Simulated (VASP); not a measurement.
Here is a VASP 6.6.1 calculation.

Contents of INCAR:

```
SYSTEM = Mg3MoS2
PREC     = Accurate       ! precision mode
ENCUT    = 520            ! plane-wave cutoff, eV
EDIFF    = 1E-6           ! SCF threshold, eV
ISMEAR   = 1              ! smearing method
SIGMA    = 0.1            ! smearing width, eV
LREAL    = .False.        ! projectors in reciprocal space
LASPH    = .True.         ! aspherical terms in the spheres
NELM     = 100            ! most SCF steps
ALGO     = Fast           ! electronic algorithm
ISIF     = 2              ! what is computed and relaxed
LWAVE    = .False.        ! write WAVECAR
LCHARG   = .False.        ! write CHGCAR
LDIPOL   = .True.       
IDIPOL   = 3            
DIPOL    = 0.5 0.5 0.513
GGA      = CA             ! functional
IBRION   = 2              ! ionic algorithm
NSW      = 80             ! ionic steps
EDIFFG   = -0.02          ! ionic threshold
```

Contents of KPOINTS:

```
Automatic mesh
0
Gamma
  12 12 1
  0 0 0
```

The input POSCAR:

```
Mg3MoS2
1.0
    3.1199601720      0.0000000000      0.0000000000
   -1.5599800860      2.7019647678      0.0000000000
    0.0000000000      0.0000000000     24.9032811654
Mg S Mo
3 2 1
Selective dynamics
Direct
    0.6666666667      0.3333333333      0.2810874581  F F F
    0.3333333333      0.6666666667      0.3798848562  T T T
    0.6666666667      0.3333333333      0.4792227870  T T T
    0.6666666667      0.3333333333      0.5819135520  T T T
    0.6666666667      0.3333333333      0.7078083617  T T T
    0.0000000000      1.0000000000      0.6453960760  T T T
```

Potentials or basis: VASP PAW LDA potentials, release 64 (Mg, S, Mo_sv).

Launch:

```bash
$ cat potpaw_LDA.64/Mg/POTCAR potpaw_LDA.64/S/POTCAR potpaw_LDA.64/Mo_sv/POTCAR > POTCAR
$ mpirun -np 1 vasp_std > vasp.out
```

What does it give for the energy gained by relaxing?

0.2 meV/atom.

Predict the band gap on the k mesh.

none (metal or under the smearing width).

Final structure:
```
Mg S Mo
1.0
     3.11996    0.00000    0.00000
    -1.55998    2.70196    0.00000
     0.00000    0.00000   24.90328
Mg S Mo
3 2 1
Direct
  0.66667 0.33333 0.28109
  0.33333 0.66667 0.38087
  0.66667 0.33333 0.47925
  0.66667 0.33333 0.58179
  0.66667 0.33333 0.70769
  0.00000 0.00000 0.64518
```

The LDA relaxation behind this (6 atoms in its input) needed 3 min of wall time on one MPI rank of Intel Xeon 6975P-C (Granite Rapids). The host was shared with other jobs.
